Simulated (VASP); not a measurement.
Level of theory: PBEsol GGA, VASP's PBE PAW potentials (set 64) (plane waves; VASP 6.6.1).

VASP ran on this input.

KPOINTS:
```
Automatic mesh
0
Gamma
11 11 11
0 0 0
```

### POSCAR
```
LiH
1.0
  0.0000000000   1.9879338360   1.9879338360
  1.9879338360   0.0000000000   1.9879338360
  1.9879338360   1.9879338360   0.0000000000
Li H
1 1
Cart
  0.0000000000   0.0000000000   0.0000000000
  1.9879338360   1.9879338360   1.9879338360
```

**INCAR**
```
! general
SYSTEM   = LiH
PREC     = Accurate
ENCUT    = 520
LREAL    = .False.
LASPH    = .True.

! electronic loop
EDIFF    = 1E-8
NELM     = 100
ALGO     = Normal

! smearing
ISMEAR   = 0
SIGMA    = 0.01

! functional
GGA      = PS

! ions
IBRION   = 8
NSW      = 1

! output
LWAVE    = .False.
LCHARG   = .False.

! other
LEPSILON = .True.
```

POTCAR, in this order: Li_sv H (PBE.64 set). Program: vasp_std.

The resulting files:

### OUTCAR
```
 ion  position               nearest neighbor table
   1  0.000  0.000  0.000-
   2  0.500  0.500  0.500-
  LATTYP: Found a face centered cubic cell.
 ALAT       =     3.9758676720
 Subroutine PRICEL returns:
 Original cell was already a primitive cell.
 Subroutine GETGRP returns: Found 48 space group operations
The static configuration has the point symmetry O_h .
The dynamic configuration has the point symmetry O_h .
 Subroutine INISYM returns: Found 48 space group operations
 Subroutine IBZKPT returns following result:
 Found     56 irreducible k-points:

 Following reciprocal coordinates:
            Coordinates               Weight
  0.000000  0.000000  0.000000      1.000000
  0.090909  0.000000  0.000000      8.000000
  0.181818  0.000000  0.000000      8.000000
  0.272727  0.000000  0.000000      8.000000
  0.363636  0.000000  0.000000      8.000000
  0.454545  0.000000  0.000000      8.000000
  0.090909  0.090909  0.000000      6.000000
  0.181818  0.090909  0.000000     24.000000
  0.272727  0.090909  0.000000     24.000000
  0.363636  0.090909  0.000000     24.000000
  0.454545  0.090909  0.000000     24.000000
 -0.454545  0.090909  0.000000     24.000000
 -0.363636  0.090909  0.000000     24.000000
 -0.272727  0.090909  0.000000     24.000000
 -0.181818  0.090909  0.000000     24.000000
 -0.090909  0.090909  0.000000     12.000000
  0.181818  0.181818  0.000000      6.000000
  0.272727  0.181818  0.000000     24.000000
  0.363636  0.181818  0.000000     24.000000
  0.454545  0.181818  0.000000     24.000000
 -0.454545  0.181818  0.000000     24.000000
 -0.363636  0.181818  0.000000     24.000000
 -0.272727  0.181818  0.000000     24.000000
 -0.181818  0.181818  0.000000     12.000000
...
```

**OUTCAR**
```


 HEAD OF MICROSCOPIC STATIC DIELECTRIC TENSOR (INDEPENDENT PARTICLE, excluding Hartree and local field effects)
 ------------------------------------------------------
           4.835672     0.000000     0.000000
           0.000000     4.835672     0.000000
          -0.000000     0.000000     4.835672
 ------------------------------------------------------

 MACROSCOPIC STATIC DIELECTRIC TENSOR (including local field effects in DFT)
 ------------------------------------------------------
           4.732564     0.000000     0.000000
           0.000000     4.732564    -0.000000
           0.000000    -0.000000     4.732564
 ------------------------------------------------------

 PIEZOELECTRIC TENSOR (including local field effects)  for field in x, y, z        (e  Angst)
          XX          YY          ZZ          XY          YZ          ZX
  --------------------------------------------------------------------------------
  x     0.00000     0.00000     0.00000     0.00000     0.00000     0.00000
  y     0.00000     0.00000     0.00000     0.00000     0.00000     0.00000
  z     0.00000     0.00000     0.00000     0.00000     0.00000     0.00000

 PIEZOELECTRIC TENSOR (including local field effects)  for field in x, y, z        (C/m^2)
          XX          YY          ZZ          XY          YZ          ZX
  --------------------------------------------------------------------------------
  x     0.00000     0.00000     0.00000     0.00000     0.00000     0.00000
  y     0.00000     0.00000     0.00000     0.00000     0.00000     0.00000
  z     0.00000     0.00000     0.00000     0.00000     0.00000     0.00000

 BORN EFFECTIVE CHARGES (including local field effects) (in |e|, cummulative output)
 ---------------------------------------------------------------------------------
 ion    1
    1     1.01697     0.00000    -0.00000
    2    -0.00000     1.01697     0.00000
    3     0.00000    -0.00000     1.01697
 ion    2
    1    -1.01697    -0.00000     0.00000
    2     0.00000    -1.01697    -0.00000
    3    -0.00000     0.00000    -1.01697
```
(Selected blocks of OUTCAR.)

### OUTCAR
```
 val. band max:        0.2262889366   @ k =  -0.4545   0.4545   0.0000

 cond. band min:       3.1543842764   @ k =  -0.4545   0.4545   0.0000


 Fermi energy:         0.4379344892

 k-point     1 :       0.0000    0.0000    0.0000
  band No.  band energies     occupation
      1     -43.4089      2.00000
      2      -5.3633      2.00000
      3      16.6963      0.00000
      4      18.2480      0.00000
      5      18.2480      0.00000
      6      18.2481      0.00000

 k-point     2 :       0.0909    0.0000    0.0000
  band No.  band energies     occupation
      1     -43.4047      2.00000
      2      -5.2153      2.00000
      3      15.3256      0.00000
      4      17.4296      0.00000
      5      17.8994      0.00000
      6      17.8994      0.00000

 k-point     3 :       0.1818    0.0000    0.0000
  band No.  band energies     occupation
      1     -43.3931      2.00000
      2      -4.7795      2.00000
      3      12.2822      0.00000
      4      16.2803      0.00000
      5      17.2942      0.00000
      6      17.2943      0.00000

 k-point     4 :       0.2727    0.0000    0.0000
  band No.  band energies     occupation
      1     -43.3779      2.00000
      2      -4.0927      2.00000
      3       9.2363      0.00000
      4      15.2543      0.00000
      5      16.8658      0.00000
      6      16.8658      0.00000

 k-point     5 :       0.3636    0.0000    0.0000
  band No.  band energies     occupation
      1     -43.3638      2.00000
      2      -3.2664      2.00000
      3       6.7503      0.00000
      4      14.4987      0.00000
      5      16.7208      0.00000
      6      16.7208      0.00000

 k-point     6 :       0.4545    0.0000    0.0000
  band No.  band energies     occupation
      1     -43.3555      2.00000
      2      -2.6071      2.00000
      3       5.2439      0.00000
      4      14.1025      0.00000
      5      16.7711      0.00000
      6      16.7711      0.00000
...
```

The band edges are those of the mesh points only: the 11×11×11 mesh misses the X point, where LiH has its direct gap, so the gap read from them is somewhat too wide. The dielectric response may not be converged in the k-mesh; for small gaps it tends to come out too large.

The compound is LiH in the rock salt structure. It was relaxed first, which changed the volume by -7 %.
